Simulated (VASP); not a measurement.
Consider the following.

```
CELL_PARAMETERS angstrom
      8.75833     0.00000     0.00000
      0.00000     8.75833     0.00000
      0.00000     0.00000     8.75833
ATOMIC_POSITIONS crystal
  Si 0.50000 0.00000 0.00000
  Si 0.75000 0.25000 0.00000
  Si 0.75000 0.00000 0.25000
  Si 0.00000 0.00000 0.00000
  Si 0.25000 0.25000 0.00000
  Si 0.50000 0.50000 0.00000
  Si 0.75000 0.75000 0.00000
  Si 0.25000 0.00000 0.25000
  Si 0.50028 0.25549 0.24733
  Si 0.75262 0.49853 0.24981
  Si 0.50000 0.00000 0.50000
  Si 0.74492 0.25149 0.49526
  Si 0.75000 0.00000 0.75000
  Si 0.00000 0.50000 0.00000
  Si 0.25000 0.75000 0.00000
  Si 0.00000 0.25000 0.25000
  Si 0.25496 0.49570 0.25378
  Si 0.50335 0.75229 0.25007
  Si 0.00000 0.00000 0.50000
  Si 0.24450 0.25101 0.50220
  Si 0.74581 0.74749 0.50173
  Si 0.25000 0.00000 0.75000
  Si 0.50267 0.24790 0.74653
  Si 0.75117 0.49541 0.75555
  Si 0.00000 0.75000 0.25000
  Si 0.00000 0.50000 0.50000
  Si 0.25185 0.74825 0.49740
  Si 0.00000 0.25000 0.75000
  Si 0.25178 0.50104 0.75452
  Si 0.49865 0.74532 0.74511
  Si 0.00000 0.75000 0.75000
  C  0.62500 0.12500 0.12500
  C  0.87500 0.37500 0.12500
  C  0.87500 0.12500 0.37500
  C  0.12500 0.12500 0.12500
  C  0.37500 0.37500 0.12500
  C  0.62500 0.62500 0.12500
  C  0.87500 0.87500 0.12500
  C  0.37500 0.12500 0.37500
  C  0.87500 0.62500 0.37500
  C  0.62500 0.12500 0.62500
  C  0.87500 0.37500 0.62500
  C  0.87500 0.12500 0.87500
  C  0.12500 0.62500 0.12500
  C  0.37500 0.87500 0.12500
  C  0.12500 0.37500 0.37500
  C  0.37400 0.62690 0.36971
  C  0.62500 0.87500 0.37500
  C  0.12500 0.12500 0.62500
  C  0.37341 0.37665 0.62191
  C  0.62331 0.62735 0.62905
  C  0.87500 0.87500 0.62500
  C  0.37500 0.12500 0.87500
  C  0.62500 0.37500 0.87500
  C  0.87500 0.62500 0.87500
  C  0.12500 0.87500 0.37500
  C  0.12500 0.62500 0.62500
  C  0.37500 0.87500 0.62500
  C  0.12500 0.37500 0.87500
  C  0.37500 0.62500 0.87500
  C  0.62500 0.87500 0.87500
  C  0.12500 0.87500 0.87500
```

These are PBE GGA, VASP's PBE PAW potentials (set 64) (plane waves; VASP) values and carry that method's errors. Run with PREC = Normal, LREAL = Auto, ISYM = 0, EDIFF = 1E-5, 400 eV cut-off, 1×1×1 Γ-centred mesh, Gaussian smearing of 0.050 eV, potentials Si C. Starting moments (MAGMOM): 62*0.0323. The cell's moment is fixed (NUPDOWN = 2).

The supercell is sampled at Γ alone, which is coarse: total energies, pressure and levels can be off, energies of defects by several tenths of an eV.

**Question.** The ions are relaxed. What does this cell relax into?

**Answer.** 
```
CELL_PARAMETERS angstrom
      8.75833     0.00000     0.00000
      0.00000     8.75833     0.00000
      0.00000     0.00000     8.75833
ATOMIC_POSITIONS crystal
  Si 0.49959 0.99994 0.99986
  Si 0.75035 0.24953 0.99832
  Si 0.75027 0.99812 0.24964
  Si 0.00047 0.99946 0.99945
  Si 0.25056 0.24903 0.99914
  Si 0.49994 0.49991 0.99862
  Si 0.75099 0.74953 0.99912
  Si 0.25036 0.99938 0.24900
  Si 0.49927 0.24595 0.24624
  Si 0.75397 0.50077 0.24591
  Si 0.49981 0.99840 0.50002
  Si 0.75364 0.24633 0.50017
  Si 0.75074 0.99935 0.74932
  Si 0.00011 0.50028 0.99996
  Si 0.25006 0.74987 0.00047
  Si 0.00178 0.24955 0.24962
  Si 0.25149 0.50034 0.25265
  Si 0.49967 0.74849 0.25257
  Si 0.99986 0.99997 0.50031
  Si 0.25141 0.25264 0.50043
  Si 0.74716 0.74839 0.50048
  Si 0.25001 0.00028 0.74978
  Si 0.49956 0.25276 0.74834
  Si 0.74721 0.50028 0.74847
  Si 0.00065 0.74953 0.24918
  Si 0.00137 0.49999 0.50003
  Si 0.25128 0.74874 0.50107
  Si 0.00051 0.24898 0.74947
  Si 0.25120 0.50126 0.74867
  Si 0.49866 0.74865 0.74880
  Si 0.99963 0.74993 0.74982
  C  0.62683 0.12485 0.12498
  C  0.87506 0.37306 0.12494
  C  0.87496 0.12496 0.37298
  C  0.12564 0.12467 0.12439
  C  0.37713 0.37570 0.12627
  C  0.62425 0.62290 0.12608
  C  0.87539 0.87426 0.12454
  C  0.37696 0.12619 0.37588
  C  0.87361 0.62285 0.37585
  C  0.62411 0.12636 0.62265
  C  0.87361 0.37576 0.62281
  C  0.87522 0.12449 0.87430
  C  0.12440 0.62433 0.12453
  C  0.37562 0.87559 0.12445
  C  0.12525 0.37442 0.37451
  C  0.36388 0.63615 0.36540
  C  0.62546 0.87456 0.37448
  C  0.12425 0.12439 0.62439
  C  0.36379 0.36570 0.63613
  C  0.63425 0.63601 0.63623
  C  0.87542 0.87552 0.62436
  C  0.37560 0.12439 0.87535
  C  0.62555 0.37438 0.87478
  C  0.87560 0.62427 0.87542
  C  0.12367 0.87630 0.37546
  C  0.12420 0.62553 0.62538
  C  0.37438 0.87565 0.62547
  C  0.12369 0.37539 0.87613
  C  0.37443 0.62540 0.87589
  C  0.62449 0.87623 0.87609
  C  0.12498 0.87493 0.87496
``` The cell ends with 2.00 μB, on the first 30 sites 0.01 0.00 0.00 0.00 0.00 0.00 0.00 0.00 0.01 0.01 0.00 0.01 0.00 0.01 0.00 0.00 0.00 0.00 0.01 0.00 0.00 0.00 0.00 0.00 0.00 0.00 -0.01 0.00 -0.01 -0.01 μB.

**Question.** How much energy does the relaxation gain?

**Answer.** The energy (σ→0) changes by -14.2 meV/atom, in 13 ionic steps.

The cell is a supercell with a defect, built from SiC (zinc blende): vac_Si-vac_C.
